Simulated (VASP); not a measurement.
Output of a VASP run:

### OSZICAR
```
       N       E                     dE             d eps       ncg     rms          rms(c)
DAV:   1     0.358050628246E+03    0.35805E+03   -0.20669E+04  1884   0.273E+03
DAV:   2     0.176964910694E+02   -0.34035E+03   -0.33111E+03  1824   0.449E+02
DAV:   3    -0.160918726382E+02   -0.33788E+02   -0.32375E+02  2280   0.180E+02
DAV:   4    -0.172582941306E+02   -0.11664E+01   -0.11456E+01  2542   0.359E+01
DAV:   5    -0.172738509276E+02   -0.15557E-01   -0.15537E-01  2630   0.344E+00    0.154E+01
DAV:   6    -0.155873019846E+02    0.16865E+01   -0.25164E+01  2094   0.112E+02    0.697E+00
DAV:   7    -0.146386817635E+02    0.94862E+00   -0.63883E+00  2264   0.823E+01    0.490E+00
DAV:   8    -0.146110197422E+02    0.27662E-01   -0.39285E-01  2690   0.948E+00    0.311E+00
DAV:   9    -0.146055096406E+02    0.55101E-02   -0.22419E-01  2786   0.115E+01    0.161E+00
DAV:  10    -0.145856131645E+02    0.19896E-01   -0.10148E-01  2960   0.849E+00    0.176E-01
DAV:  11    -0.145862630999E+02   -0.64994E-03   -0.94688E-03  2646   0.114E+00    0.182E-01
DAV:  12    -0.145861143351E+02    0.14876E-03   -0.33204E-04  2726   0.226E-01    0.591E-02
DAV:  13    -0.145860909488E+02    0.23386E-04   -0.15366E-04  2736   0.137E-01    0.709E-03
DAV:  14    -0.145860909649E+02   -0.16084E-07   -0.97660E-06  2008   0.372E-02    0.373E-03
DAV:  15    -0.145860910209E+02   -0.55968E-07   -0.12684E-07  1178   0.691E-03
   1 F= -.14586091E+02 E0= -.14585659E+02  d E =-.129571E-02
```

File OUTCAR:
```
------------------------ aborting loop because EDIFF is reached ----------------------------------------
  FORCE on cell =-STRESS in cart. coord.  units (eV):
  Direction    XX          YY          ZZ          XY          YZ          ZX
  --------------------------------------------------------------------------------------
  Total        1.7289016      1.7289016      1.7289016     -0.0000000     -0.0000000      0.0000000
  in kB       52.6225149     52.6225149     52.6225149     -0.0000000     -0.0000000      0.0000000
  external PRESSURE =      52.6225149 kB  Pullay stress =       0.0000000 kB
  volume of cell :       52.64
      direct lattice vectors                 reciprocal lattice vectors
     3.747742599  0.000000000  0.000000000     0.266827290  0.000000000  0.000000000
     0.000000000  3.747742599  0.000000000     0.000000000  0.266827290  0.000000000
     0.000000000  0.000000000  3.747742599     0.000000000  0.000000000  0.266827290
  FREE ENERGIE OF THE ION-ELECTRON SYSTEM (eV)
  ---------------------------------------------------
  free  energy   TOTEN  =       -14.5860910209 eV

  energy  without entropy=      -14.5847953135  energy(sigma->0) =      -14.58565912
```
(Selected blocks of OUTCAR.)

**POSCAR**
```
Cu3Au
1
    3.7477425988     0.0000000000     0.0000000000
    0.0000000000     3.7477425988     0.0000000000
    0.0000000000     0.0000000000     3.7477425988
Cu Au
3 1
Direct
  0.0000000000   0.5000000000   0.5000000000
  0.5000000000   0.0000000000   0.5000000000
  0.5000000000   0.5000000000   0.0000000000
  0.0000000000   0.0000000000   0.0000000000
```

### Question
Reconstruct the remaining input files.

### Answer
One answer among several that fit: the input of the run itself, PW91 GGA, plane waves, VASP's PBE PAW potentials (set 64).

**KPOINTS**
```
Automatic
0
Gamma
 8 8 8
```

INCAR:
```
SYSTEM = Cu3Au
PREC = Accurate
ENCUT = 520
EDIFF = 1E-7
NELM = 100
ALGO = Normal
LREAL = .FALSE.
LASPH = .TRUE.
ISMEAR = 1
SIGMA = 0.1
GGA = 91
LMAXMIX = 6
LWAVE = .FALSE.
LCHARG = .FALSE.
ISIF = 2
```

POTCAR, in this order: Cu Au (PBE.64 set). Program: vasp_std.

The compound is Cu3Au in the L1_2 structure. This cell is one point of a volume scan, at 0.97 of the reference volume.
